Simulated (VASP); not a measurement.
These are PBEsol GGA, VASP's PBE PAW potentials (set 64) (plane waves; VASP) values and carry that method's errors.

Input for VASP

**INCAR**
```
# general
SYSTEM=Mg
PREC  =Accurate
ENCUT =520   # plane-wave cut-off (eV)
LREAL =.False.   # projection in real space or not
LASPH =.True.   # aspherical one-centre terms
ICHARG=11   # fixed density

# electronic loop
EDIFF =1E-7
NELM  =100   # most electronic steps
ALGO  =Normal   # blocked Davidson

# smearing
ISMEAR=0   # Gaussian
SIGMA =0.05   # width (eV)

# functional
GGA   =PS   # PBEsol

# output
LWAVE =.False.
LCHARG=.False.
LORBIT=11   # lm-projected
```

**KPOINTS**
```
k-points along high-symmetry lines
10
Line-mode
Reciprocal
  0.000000   0.000000   0.000000 ! GAMMA
 -0.000000   0.500000   0.000000 ! M

 -0.000000   0.500000   0.000000 ! M
 -0.333333   0.666667   0.000000 ! K

 -0.333333   0.666667   0.000000 ! K
  0.000000   0.000000   0.000000 ! GAMMA

  0.000000   0.000000   0.000000 ! GAMMA
  0.000000   0.000000   0.500000 ! A

  0.000000   0.000000   0.500000 ! A
 -0.000000   0.500000   0.500000 ! L

 -0.000000   0.500000   0.500000 ! L
 -0.333333   0.666667   0.500000 ! H

 -0.333333   0.666667   0.500000 ! H
  0.000000   0.000000   0.500000 ! A

 -0.000000   0.500000   0.500000 ! L
 -0.000000   0.500000   0.000000 ! M

 -0.333333   0.666667   0.500000 ! H
 -0.333333   0.666667   0.000000 ! K
```

**POSCAR**
```
Mg
1.0
  1.5954396252  -2.7633829370   0.0000000000
  1.5954396252   2.7633829370   0.0000000000
  0.0000000000   0.0000000000   5.0913972962
Mg
2
Cartesian
  1.5954396252   0.9211294879   1.2728493241
  1.5954396252  -0.9211294879   3.8185479722
```

POTCAR, in this order: Mg (PBE.64 set). Program: vasp_std. Read from the step before: CHGCAR.

What VASP printed:

File OUTCAR:
```
 ion  position               nearest neighbor table
   1  0.333  0.667  0.250-   2 3.14   2 3.14   2 3.14   2 3.14   2 3.14   2 3.14
   2  0.667  0.333  0.750-   1 3.14   1 3.14   1 3.14   1 3.14   1 3.14   1 3.14
  LATTYP: Found a hexagonal cell.
 ALAT       =     3.1908796364
 C/A-ratio  =     1.5956093229
 Subroutine PRICEL returns:
 Original cell was already a primitive cell.
 Subroutine GETGRP returns: Found 24 space group operations
The static configuration has the point symmetry D_3d.
 The point group associated with its full space group is D_6h.
The dynamic configuration has the point symmetry D_3d.
 Subroutine INISYM returns: Found 24 space group operations
   k-points           NKPTS =     90   k-points in BZ     NKDIM =     90   number of bands    NBANDS=      6
   number of dos      NEDOS =    301   number of ions     NIONS =      2
   total plane-waves  NPLWV =  23040
   dimension x,y,z NGX =    24 NGY =   24 NGZ =   40
   dimension x,y,z NGXF=    48 NGYF=   48 NGZF=   80
   ions per type =               2
   PREC   = accura    normal or accurate (medium, high low for compatibility)
   ISTART =      0    job   : 0-new  1-cont  2-samecut
   ICHARG =     11    charge: 1-file 2-atom 10-const
   ISPIN  =      1    spin polarized calculation?
   LNONCOLLINEAR =      F non collinear calculations
   LSORBIT =      F    spin-orbit coupling
   INIWAV =      1    electr: 0-lowe 1-rand  2-diag
   ENCUT  =  520.0 eV  38.22 Ry    6.18 a.u.   5.93  5.93  9.47*2*pi/ulx,y,z
   NELM   =    100;   NELMIN=  2; NELMDL= -5     # of ELM steps
   EDIFF  = 0.1E-06   stopping-criterion for ELM
   LREAL  =      F    real-space projection
   NLSPLINE    = F    spline interpolate recip. space projectors
   LMAXMIX     =    2 max onsite mixed and CHGCAR
   VOSKOWN=      0    Vosko Wilk Nusair interpolation
   EDIFFG = 0.1E-05   stopping-criterion for IOM
   NSW    =      0    number of steps for IOM
   NBLOCK =      1;   KBLOCK =      1    inner block; outer block
   IBRION =     -1    ionic relax: 0-MD 1-quasi-New 2-CG
   NFREE  =      0    steps in history (QN), initial steepest desc. (CG)
   ISIF   =      2    stress and relaxation
   ISYM   =      2    0-nonsym 1-usesym 2-fastsym
   TEIN   =    0.0    initial temperature
   TEBEG  =    0.0;   TEEND  =   0.0 temperature during run
   SMASS  =  -3.00    Nose mass-parameter (am)
   PSTRESS=    0.0 pullay stress
   NELECT =       4.0000    total number of electrons
   EFERMI =   0.00;   METHOD = LEGACY
   ISMEAR =     0;   SIGMA  =   0.05  broadening in eV -4-tet -1-fermi 0-gaus
   IALGO  =     38    algorithm
   LDIAG  =      T    sub-space diagonalisation (order eigenvalues)
   IMIX   =      4    mixing-type and parameters
     AMIX     =   0.40;   BMIX     =  1.00
     AMIX_MAG =   1.60;   BMIX_MAG =  1.00
     AMIN     =   0.10
   GGA     = PS    functional components
   VOSKOWN =     0    Vosko Wilk Nusair interpolation
   LHFCALC =     F    Hartree Fock is set to
   LHFONE  =     F    Hartree Fock one center treatment
   AEXX    =    0.0000 exact exchange contribution
   IVDW    =     0    specifies the selected vdW correction
   LEPSILON=     F    determine dielectric tensor
   LRPA    =     F    only Hartree local field effects (RPA)
  energy-cutoff  :      520.00
  volume of cell :       44.89
      direct lattice vectors                 reciprocal lattice vectors
     1.595439625 -2.763382937  0.000000000     0.313393244 -0.180937645  0.000000000
     1.595439625  2.763382937  0.000000000     0.313393244  0.180937645  0.000000000
     0.000000000  0.000000000  5.091397296     0.000000000  0.000000000  0.196409736
 k-point     1 :   0.0000 0.0000 0.0000  plane waves:    1201
 k-point     2 :   0.0000 0.0556 0.0000  plane waves:    1193
 k-point     3 :   0.0000 0.1111 0.0000  plane waves:    1189
 k-point     4 :   0.0000 0.1667 0.0000  plane waves:    1192
 k-point     5 :   0.0000 0.2222 0.0000  plane waves:    1198
 k-point     6 :   0.0000 0.2778 0.0000  plane waves:    1210
 k-point     7 :   0.0000 0.3333 0.0000  plane waves:    1206
 k-point     8 :   0.0000 0.3889 0.0000  plane waves:    1210
...
```

File OSZICAR:
```
       N       E                     dE             d eps       ncg     rms          rms(c)
DAV:   1     0.477581976508E+00    0.47758E+00   -0.12217E+03  1080   0.451E+02
DAV:   2    -0.276974338418E+01   -0.32473E+01   -0.28605E+01  1464   0.290E+01
DAV:   3    -0.279168886993E+01   -0.21945E-01   -0.21854E-01  1578   0.322E+00
DAV:   4    -0.279172661883E+01   -0.37749E-04   -0.37749E-04  1476   0.109E-01
DAV:   5    -0.279172681156E+01   -0.19272E-06   -0.19246E-06  1530   0.636E-03
DAV:   6    -0.279172681406E+01   -0.24971E-08   -0.27383E-08  1560   0.557E-04
   1 F= -.27917268E+01 E0= -.27906912E+01  d E =-.207126E-02
```

OUTCAR:
```
 val. band max:        2.2824056682   @ k =  -0.3333   0.6667   0.2222

 cond. band min:       2.3223133343   @ k =  -0.0741   0.5370   0.5000



 k-point     1 :       0.0000    0.0000    0.0000
  band No.  band energies     occupation
      1      -4.3168      2.00000
      2       1.0811      2.00000
      3       1.6343      2.00000
      4      13.5800      0.00000
      5      13.5812      0.00000
      6      13.7027      0.00000

 k-point     2 :       0.0000    0.0556    0.0000
  band No.  band energies     occupation
      1      -4.2558      2.00000
      2       1.1365      2.00000
      3       1.6934      2.00000
      4      12.1700      0.00000
      5      12.7760      0.00000
      6      13.5851      0.00000

 k-point     3 :       0.0000    0.1111    0.0000
  band No.  band energies     occupation
      1      -4.0731      2.00000
      2       1.3029      2.00000
      3       1.8694      2.00000
      4      10.4620      0.00000
      5      12.0128      0.00000
      6      12.8351      0.00000

 k-point     4 :       0.0000    0.1667    0.0000
  band No.  band energies     occupation
      1      -3.7694      2.00000
      2       1.5803      2.00000
      3       2.1589      2.00000
      4       8.7918      0.00000
      5      11.3508      0.00000
      6      12.0125      0.00000

 k-point     5 :       0.0000    0.2222    0.0000
  band No.  band energies     occupation
      1      -3.3458      2.00000
      2       1.9690      2.00000
      3       2.5529      0.00000
      4       7.2096      0.00000
      5      10.7913      0.00000
      6      11.1712      0.00000

 k-point     6 :       0.0000    0.2778    0.0000
  band No.  band energies     occupation
      1      -2.8041      2.00000
      2       2.4691      0.00003
      3       3.0225      0.00000
      4       5.7544      0.00000
      5      10.2855      0.00000
      6      10.3345      0.00000

...
```

The density is held fixed in this step, so its total energy and stress have no physical meaning. Mg is a metal: the occupations and the "val. band max" and "cond. band min" lines come from filling only the k-points on the path, so they show neither a gap nor the true Fermi level.

The compound is Mg in the hcp structure. It was relaxed first, but the c/a ratio of 1.596 is too low for Mg. This probably comes from the k-mesh and smearing of the relaxation, so don't take it as PBEsol's converged cell shape.
